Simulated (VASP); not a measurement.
A convergence study with VASP on CsPbBr3 (cubic perovskite): a few settings are varied, all else stays as given below, so the limit is that of these other settings. The cell's lengths are 1 % over those of the tabulated start and one atom is moved, so it is off equilibrium.

```yaml
crystal:
  lattice:
    - [5.92870, 0.00000, 0.00000]
    - [0.00000, 5.92870, 0.00000]
    - [0.00000, 0.00000, 5.92870]
  atoms:
    - { symbol: Cs, position: [0.00000, 0.00000, 0.00000] }
    - { symbol: Pb, position: [0.50000, 0.50000, 0.50000] }
    - { symbol: Br, position: [0.50000, 0.00000, 0.50000] }
    - { symbol: Br, position: [0.00000, 0.50000, 0.50000] }
    - { symbol: Br, position: [0.51022, 0.50000, 0.00000] }
```

All values below come from PBE GGA, VASP's PBE PAW potentials (set 64) (plane waves; VASP). The last row used: LREAL = Auto, 600 eV cut-off, 3×3×3 Γ-centred mesh, Gaussian smearing of 0.050 eV, potentials Cs_sv Pb_d Br.

```csv
setting,E (eV/atom),pressure (GPa),largest force (eV/Å),plane waves
"ENCUT = 300, LREAL = .FALSE., PREC = Normal",-3.1980,0.35,0.021,2517
"ENCUT = 400, LREAL = .FALSE., PREC = Normal",-3.1982,0.44,0.022,3812
"ENCUT = 500, LREAL = .FALSE., PREC = Normal",-3.1984,0.47,0.022,5315
"ENCUT = 600, LREAL = .FALSE., PREC = Normal",-3.1984,0.48,0.022,6979
"ENCUT = 500, LREAL = .FALSE., PREC = Accurate",-3.1984,0.47,0.022,5315
"ENCUT = 600, LREAL = .FALSE., PREC = Accurate",-3.1984,0.48,0.022,6979
"ENCUT = 300, LREAL = Auto, PREC = Normal",-3.1971,0.35,0.026,2517
"ENCUT = 400, LREAL = Auto, PREC = Normal",-3.1989,0.46,0.017,3812
"ENCUT = 500, LREAL = Auto, PREC = Normal",-3.1988,0.51,0.018,5315
"ENCUT = 600, LREAL = Auto, PREC = Normal",-3.1994,0.45,0.018,6979
"ENCUT = 300, LREAL = Auto, PREC = Accurate",-3.1984,0.36,0.022,2517
"ENCUT = 400, LREAL = Auto, PREC = Accurate",-3.1981,0.42,0.021,3812
"ENCUT = 500, LREAL = Auto, PREC = Accurate",-3.1986,0.47,0.024,5315
"ENCUT = 600, LREAL = Auto, PREC = Accurate",-3.1993,0.46,0.021,6979
```

Left out are rungs that failed or repeat a setting and relaxations that didn't move; long series are thinned to 24 rows.

The compound is CsPbBr3 in the cubic perovskite structure, the ideal cubic form; the compound distorts at low or room temperature. The cell was not relaxed at this level, it is distorted from the ideal structure.
